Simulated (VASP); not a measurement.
# CdRe (P-6m2) in VASP: single point with PBE

Aim: the single point of CdRe with PBE.

All numbers are computed with VASP 6.6.1; they aren't measurements. Logs are shortened: lines on timing, memory, paths and dates and some standing lists are left out, and cuts for length are marked.

## Step 1: The structure

It takes space group P-6m2 (No. 187, hexagonal). Conventional cell: a = 2.950 Å, b = 2.950 Å, c = 4.818 Å, α = 90.00°, β = 90.00°, γ = 120.00°. Cd (site symmetry -6m2) has 6 Cd at 2.95 Å and 6 Re at 2.95 Å as nearest neighbours. Around Re (site symmetry -6m2) lie 6 Re at 2.95 Å and 6 Cd at 2.95 Å.

The cell was built by a generator and needn't be a form met in nature.

## Step 2: Single point, PBE

Contents of INCAR:

```
  ALGO = Fast
  EDIFF = 1E-7
  ENCUT = 520
  GGA = PE
  ISIF = 2
  ISMEAR = 0
  LASPH = T
  LCHARG = F
  LREAL = F
  LWAVE = F
  NBANDS = 16
  NELM = 100
  PREC = Accurate
  SIGMA = 0.1
```

Contents of KPOINTS:

```
k-points
0
Gamma
  9 9 4
```

Contents of POSCAR:

```
CdRe
1.0
    2.9502200000      0.0000000000      0.0000000000
   -1.4751100000      2.5549700000      0.0000000000
    0.0000000000      0.0000000000      4.8177100000
Cd Re
1 1
Direct
    0.3333333300      0.6666666700      0.2500000000
    0.6666666700      0.3333333300      0.7500000000
```

Potentials or basis: VASP PAW PBE potentials, release 64 (Cd, Re).

Command:

```
$ cat potpaw_PBE.64/Cd/POTCAR potpaw_PBE.64/Re/POTCAR > POTCAR
$ mpirun -np 1 vasp_std > vasp.out
```

OUTCAR:

```text
EDIFF = 1E-7
   ENCUT = 520
   GGA = PE
   ISIF = 2
   ISMEAR = 0
   LASPH = T
   LREAL = F
   NELM = 100
   PREC = Accurate

 ion  position               nearest neighbor table
   1  0.333  0.667  0.250-   2 2.95   2 2.95   2 2.95   2 2.95   2 2.95   2 2.95
   2  0.667  0.333  0.750-   1 2.95   1 2.95   1 2.95   1 2.95   1 2.95   1 2.95

  LATTYP: Found a hexagonal cell.
 ALAT       =     2.9502200000
 C/A-ratio  =     1.6330002508

  Lattice vectors:

 A1 = (   2.9502200000,   0.0000000000,   0.0000000000)
 A2 = (  -1.4751100000,   2.5549700000,   0.0000000000)
 A3 = (   0.0000000000,   0.0000000000,   4.8177100000)

Analysis of symmetry for initial positions (statically):
=====================================================================
 Subroutine PRICEL returns:
 Original cell was already a primitive cell.

 Routine SETGRP: Setting up the symmetry group for a
 hexagonal supercell.

 Subroutine GETGRP returns: Found 12 space group operations
 (whereof  6 operations were pure point group operations)
 out of a pool of 24 trial point group operations.

The static configuration has the point symmetry C_3v.
 The point group associated with its full space group is D_3h.

Analysis of symmetry for dynamics (positions and initial velocities):
=====================================================================
 Subroutine PRICEL returns:
 Original cell was already a primitive cell.

 Routine SETGRP: Setting up the symmetry group for a
 hexagonal supercell.

 Subroutine GETGRP returns: Found 12 space group operations
 (whereof  6 operations were pure point group operations)
 out of a pool of 24 trial point group operations.

The dynamic configuration has the point symmetry C_3v.
 The point group associated with its full space group is D_3h.

 Subroutine INISYM returns: Found 12 space group operations
 (whereof  6 operations are pure point group operations),
 and found     1 'primitive' translations

----------------------------------------------------------------------------------------

                                     Primitive cell

  volume of cell :      36.3146

  direct lattice vectors                    reciprocal lattice vectors
     2.950220000  0.000000000  0.000000000     0.338957773  0.195697014  0.000000000
    -1.475110000  2.554970000  0.000000000     0.000000000  0.391394028  0.000000000
     0.000000000  0.000000000  4.817710000     0.000000000  0.000000000  0.207567496

  length of vectors
     2.950220000  2.950223926  4.817710000     0.391394549  0.391394028  0.207567496

  position of ions in fractional coordinates (direct lattice)
     0.333333330  0.666666670  0.250000000
     0.666666670  0.333333330  0.750000000

  ion indices of the primitive-cell ions
   primitive index   ion index
                 1           1
                 2           2

----------------------------------------------------------------------------------------

 KPOINTS: k-points

Automatic generation of k-mesh.
 Grid dimensions read from file:
 generate k-points for:    9    9    4

 Generating k-lattice:

  Cartesian coordinates                     Fractional coordinates (reciprocal lattice)
     0.037661975  0.021744113  0.000000000     0.111111111  0.000000000  0.000000000
     0.000000000  0.043488225  0.000000000     0.000000000  0.111111111  0.000000000
     0.000000000  0.000000000  0.051891874     0.000000000  0.000000000  0.250000000

  Length of vectors
     0.043488283  0.043488225  0.051891874

  Shift w.r.t. Gamma in fractional coordinates (k-lattice)
     0.000000000  0.000000000  0.000000000

 Subroutine IBZKPT returns following result:
 ===========================================

 Found     36 irreducible k-points:

 Following reciprocal coordinates:
            Coordinates               Weight
  0.000000  0.000000  0.000000      1.000000
  0.111111 -0.000000  0.000000      6.000000
  0.222222 -0.000000  0.000000      6.000000
  0.333333  0.000000  0.000000      6.000000
  0.444444 -0.000000  0.000000      6.000000
  0.111111  0.111111  0.000000      6.000000
[... 16 lines left out ...]
  0.333333  0.222222  0.250000     24.000000
  0.333333  0.333333  0.250000      4.000000
 [... further k-points ...]
   k-points           NKPTS =     36   k-points in BZ     NKDIM =     36   number of bands    NBANDS=     16
   number of dos      NEDOS =    301   number of ions     NIONS =      2
   total plane-waves  NPLWV =  20736
   dimension x,y,z NGX =    24 NGY =   24 NGZ =   36
   dimension x,y,z NGXF=    48 NGYF=   48 NGZF=   72
   ions per type =               1   1
   NGX,Y,Z   is equivalent  to a cutoff of  13.52, 13.52, 12.42 a.u.
   NGXF,Y,Z  is equivalent  to a cutoff of  27.05, 27.05, 24.85 a.u.
 SYSTEM =  unknown system
   PREC   = accura    normal or accurate (medium, high low for compatibility)
   ISTART =      0    job   : 0-new  1-cont  2-samecut
   ICHARG =      2    charge: 1-file 2-atom 10-const
   ISPIN  =      1    spin polarized calculation?
   LNONCOLLINEAR =      F non collinear calculations
   LSORBIT =      F    spin-orbit coupling
   LASPH  =      T    aspherical Exc in radial PAW
   ENCUT  =  520.0 eV  38.22 Ry    6.18 a.u.   5.49  5.49  8.96*2*pi/ulx,y,z
   NELM   =    100;   NELMIN=  2; NELMDL= -5     # of ELM steps
   EDIFF  = 0.1E-06   stopping-criterion for ELM
   LREAL  =      F    real-space projection
   EDIFFG = 0.1E-05   stopping-criterion for IOM
   NSW    =      0    number of steps for IOM
   IBRION =     -1    ionic relax: 0-MD 1-quasi-New 2-CG
   NFREE  =      0    steps in history (QN), initial steepest desc. (CG)
   ISIF   =      2    stress and relaxation
   ISYM   =      2    0-nonsym 1-usesym 2-fastsym
   POTIM  = 0.5000    time-step for ionic-motion
   TEBEG  =    0.0;   TEEND  =   0.0 temperature during run
   PSTRESS=    0.0 pullay stress
   NELECT =      19.0000    total number of electrons
   NUPDOWN=      -1.0000    fix difference up-down
   EMIN   =  10.00;   EMAX   =-10.00  energy-range for DOS
   EFERMI =   0.00;   METHOD = LEGACY
   ISMEAR =     0;   SIGMA  =   0.10  broadening in eV -4-tet -1-fermi 0-gaus
   EFERMI_NEDOS =   21; number of points for ismear=-14 and -15
   IALGO  =     68    algorithm
   IMIX   =      4    mixing-type and parameters
     AMIX     =   0.40;   BMIX     =  1.00
     AMIX_MAG =   1.60;   BMIX_MAG =  1.00
  volume/ion in A,a.u.               =      18.16       122.53
  Fermi-wavevector in a.u.,A,eV,Ry     =   1.319165  2.492860 23.676803  1.740196
  Thomas-Fermi vector in A             =   2.449083
   LORBIT       =      0    0 simple, 1 ext, 2 COOP (PROOUT), +10 PAW based schemes
   GGA     = PE    functional components
   LHFCALC =     F    Hartree Fock is set to
   AEXX    =    0.0000 exact exchange contribution
   IVDW    =     0    specifies the selected vdW correction
   LEPSILON=     F    determine dielectric tensor
   LRPA    =     F    only Hartree local field effects (RPA)
 non-spin polarized calculation
 RMM-DIIS sequential band-by-band and
 Gauss-broadening in eV      SIGMA  =   0.10
  energy-cutoff  :      520.00
  volume of cell :       36.31
 maximum number of plane-waves:      1008
 NGX is ok and might be reduce to    24
   NGX = 11   NGY = 11   NGZ = 17

 number of electron      19.0000002 magnetization

 Free energy of the ion-electron system (eV)
  ---------------------------------------------------
  ext. energy  EPLUGINS =         0.00000000
  ---------------------------------------------------
  free energy    TOTEN  =       -11.67445755 eV

  energy without entropy =      -11.66494937  energy(sigma->0) =      -11.66970346

 E-fermi :   4.6813     XC(G=0): -12.2936

 val. band max:        4.6615157284   @ k =   0.3333   0.1111   0.2500
 cond. band min:       4.7335129270   @ k =   0.3333   0.3333   0.5000
 fundamental gap:      0.0719971986
 Fermi energy:         4.6812624809

 k-point     1 :       0.0000    0.0000    0.0000
  band No.  band energies     occupation
      1      -4.7915      2.00000
      2      -4.4180      2.00000
      3      -4.2105      2.00000
      4      -4.2105      2.00000
      5      -3.5108      2.00000
      6      -3.5108      2.00000
[... 8 lines left out ...]
     15      20.5759      0.00000
     16      21.1605      0.00000

 k-point     2 :       0.1111   -0.0000    0.0000
  band No.  band energies     occupation
      1      -4.6433      2.00000
      2      -4.2898      2.00000
      3      -4.0919      2.00000
      4      -4.0839      2.00000
      5      -3.6389      2.00000
      6      -3.5388      2.00000
[... 8 lines left out ...]
     15      19.3815      0.00000
     16      19.3831      0.00000

 k-point     3 :       0.2222   -0.0000    0.0000
  band No.  band energies     occupation
      1      -4.6250      2.00000
      2      -4.1999      2.00000
      3      -3.9419      2.00000
      4      -3.7799      2.00000
      5      -3.6092      2.00000
      6      -3.0581      2.00000
[... 8 lines left out ...]
     15      17.0947      0.00000
     16      19.4615      0.00000

 k-point     4 :       0.3333    0.0000    0.0000
  band No.  band energies     occupation
      1      -4.8371      2.00000
      2      -4.2562      2.00000
      3      -3.9387      2.00000
      4      -3.6885      2.00000
      5      -3.4018      2.00000
      6      -1.4554      2.00000
[... 8 lines left out ...]
     15      15.1970      0.00000
     16      17.5638      0.00000

 k-point     5 :       0.4444   -0.0000    0.0000
  band No.  band energies     occupation
      1      -4.9848      2.00000
      2      -4.4471      2.00000
      3      -3.7791      2.00000
      4      -3.7398      2.00000
      5      -3.1395      2.00000
      6       0.0212      2.00000
[... 8 lines left out ...]
     15      13.9874      0.00000
     16      14.3417      0.00000

 k-point     6 :       0.1111    0.1111    0.0000
  band No.  band energies     occupation
      1      -4.4608      2.00000
      2      -4.3639      2.00000
      3      -3.9608      2.00000
      4      -3.8424      2.00000
      5      -3.5998      2.00000
      6      -3.3375      2.00000
[... 8 lines left out ...]
     15      15.9898      0.00000
     16      20.2140      0.00000

 k-point     7 :       0.2222    0.1111    0.0000
  band No.  band energies     occupation
      1      -4.5988      2.00000
      2      -4.1305      2.00000
      3      -4.1247      2.00000
      4      -3.7005      2.00000
      5      -3.6651      2.00000
      6      -1.9656      2.00000
[... 8 lines left out ...]
     15      14.2022      0.00000
     16      18.4477      0.00000

 k-point     8 :       0.3333    0.1111    0.0000
  band No.  band energies     occupation
      1      -4.7907      2.00000
      2      -4.3549      2.00000
      3      -3.8580      2.00000
      4      -3.7879      2.00000
      5      -3.3973      2.00000
      6      -0.2459      2.00000
[... 8 lines left out ...]
     15      12.7724      0.00000
     16      16.3008      0.00000

 k-point     9 :       0.4444    0.1111    0.0000
  band No.  band energies     occupation
      1      -4.8660      2.00000
      2      -4.4420      2.00000
      3      -3.8218      2.00000
      4      -3.7541      2.00000
      5      -3.2861      2.00000
      6       0.5983      2.00000
[... 8 lines left out ...]
     15      11.8886      0.00000
     16      14.0381      0.00000
[... 172 lines left out ...]
 k-point    19 :       0.2222    0.1111    0.2500
  band No.  band energies     occupation
      1      -4.5865      2.00000
      2      -4.2371      2.00000
      3      -4.0946      2.00000
      4      -3.6880      2.00000
      5      -3.6114      2.00000
      6      -1.5398      2.00000
[... 8 lines left out ...]
     15      14.8728      0.00000
     16      17.2746      0.00000

 k-point    20 :       0.3333    0.1111    0.2500
  band No.  band energies     occupation
      1      -4.7736      2.00000
      2      -4.4382      2.00000
      3      -3.8406      2.00000
      4      -3.7626      2.00000
      5      -3.3835      2.00000
      6       0.0443      2.00000
[... 8 lines left out ...]
     15      13.5535      0.00000
     16      15.2833      0.00000

 k-point    21 :       0.4444    0.1111    0.2500
  band No.  band energies     occupation
      1      -4.8471      2.00000
      2      -4.5161      2.00000
      3      -3.7978      2.00000
      4      -3.7470      2.00000
      5      -3.2774      2.00000
      6       0.7320      2.00000
[... 8 lines left out ...]
     15      12.9793      0.00000
     16      15.8904      0.00000

 k-point    22 :       0.2222    0.2222    0.2500
  band No.  band energies     occupation
      1      -4.4844      2.00000
      2      -4.3354      2.00000
      3      -4.0552      2.00000
      4      -3.8520      2.00000
      5      -3.5516      2.00000
      6      -0.0162      2.00000
[... 8 lines left out ...]
     15      14.2486      0.00000
     16      15.3601      0.00000

 k-point    23 :       0.3333    0.2222    0.2500
  band No.  band energies     occupation
      1      -4.4946      2.00000
      2      -4.3719      2.00000
      3      -3.9849      2.00000
      4      -3.8344      2.00000
      5      -3.6132      2.00000
      6       1.4064      2.00000
[... 8 lines left out ...]
     15      12.5479      0.00000
     16      15.2025      0.00000

 k-point    24 :       0.3333    0.3333    0.2500
  band No.  band energies     occupation
      1      -4.2512      2.00000
      2      -4.2221      2.00000
      3      -4.0699      2.00000
      4      -4.0185      2.00000
      5      -3.7775      2.00000
      6       2.2690      2.00000
[... 8 lines left out ...]
     15      13.1227      0.00000
     16      13.6011      0.00000

 [... further k-points ...]
[... 5 lines left out ...]
  --------------------------------------------------------------------------------------
  -------------------------------------------------------------------------------------
  Total       -3.3757533     -3.3757653     -0.1102642      0.0000000      0.0000000      0.0000000
  in kB     -148.9362524   -148.9367809     -4.8647929      0.0000000      0.0000000      0.0000000
  external PRESSURE =    -100.9126088 kB  Pullay stress =       0.0000000 kB

 VOLUME and BASIS-vectors are now :
 -----------------------------------------------------------------------------
  energy-cutoff  :      520.00
  volume of cell :       36.31
      direct lattice vectors                 reciprocal lattice vectors
     2.950220000  0.000000000  0.000000000     0.338957773  0.195697014  0.000000000
    -1.475110000  2.554970000  0.000000000     0.000000000  0.391394028  0.000000000
     0.000000000  0.000000000  4.817710000     0.000000000  0.000000000  0.207567496

 POSITION                                       TOTAL-FORCE (eV/Angst)
 -----------------------------------------------------------------------------------
     -0.00000      1.70331      1.20443        -0.000000      0.000000      0.000000
      1.47511      0.85166      3.61328         0.000000      0.000000     -0.000000
 -----------------------------------------------------------------------------------
    total drift:                                0.000003      0.000015     -0.000000

  FREE ENERGIE OF THE ION-ELECTRON SYSTEM (eV)
  ---------------------------------------------------
  free  energy   TOTEN  =       -11.6744575503 eV

  energy  without entropy=      -11.6649493692  energy(sigma->0) =      -11.66970346
```

It took 14 s on 1 thread of Intel Xeon Platinum 8559C (Emerald Rapids), shared host; peak memory 0.16 GiB.

What came out:

```yaml
Free_energy: -11.6745 eV
Pressure: -10.1 GPa
Band_gap_on_the_k_mesh: none (metal or under the smearing width)
```

Spin-orbit coupling is left out, which matters for the levels of Re.
